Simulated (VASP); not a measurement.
Wanted: the native input for a VASP 6.6.1 run.

```yaml
Task: single point
Functional: PBE
Potentials_or_basis: VASP PAW PBE potentials, release 64 (Rh_pv, Pd)
Cutoff: 520 eV
k_mesh: 12 × 9 × 1
Occupations: fermi-dirac, width 0.1 eV
Spin: no spin polarisation
Dipole_correction: yes
Further_INCAR_settings: ALGO = Fast; EDIFF = 1e-06; NBANDS = 59
```

The structure of PdRh6 (Rh (110), 7 layers) lies in POSCAR:

```
PdRh6
1.0
    2.7095956933      0.0000000000      0.0000000000
    0.0000000000      3.8319469780      0.0000000000
    0.0000000000      0.0000000000     24.1288000000
Rh Pd
6 1
Direct
    0.0000000000      0.0000000000      0.3363521863
    0.5000000000      0.5000000000      0.3863735048
    0.0000000000      0.0000000000      0.4447619560
    0.0000000000      0.0000000000      0.5552380436
    0.5000000000      0.5000000000      0.6136264961
    0.0000000000      0.0000000000      0.6636478136
    0.5000000000      0.5000000000      0.4999999996
```

The input as run:

INCAR

```
SYSTEM = PdRh6
PREC = Accurate
ENCUT = 520
EDIFF = 1E-6
ISMEAR = -1
SIGMA = 0.1
LREAL = .FALSE.
LASPH = .TRUE.
NELM = 100
ALGO = Fast
ISIF = 2
LWAVE = .FALSE.
LCHARG = .FALSE.
LDIPOL = .TRUE.
IDIPOL = 3
DIPOL = 0.5 0.5 0.500
GGA = PE
NBANDS = 59
```

KPOINTS

```
Automatic mesh
0
G
  12 9 1
  0 0 0
```

Potentials or basis: VASP PAW PBE potentials, release 64 (Rh_pv, Pd).

Command:

```sh
$ cat potpaw_PBE.64/Rh_pv/POTCAR potpaw_PBE.64/Pd/POTCAR > POTCAR
$ mpirun -np 1 vasp_std > vasp.out
```

Results of the run:

```
Largest force          : 0.481 eV/Å
Band gap on the k mesh : none (metal or under the smearing width)
```

It took 8.5 min on 1 thread of AMD EPYC 9R45 (Zen 5), with other jobs on the host, peak memory 0.52 GiB.
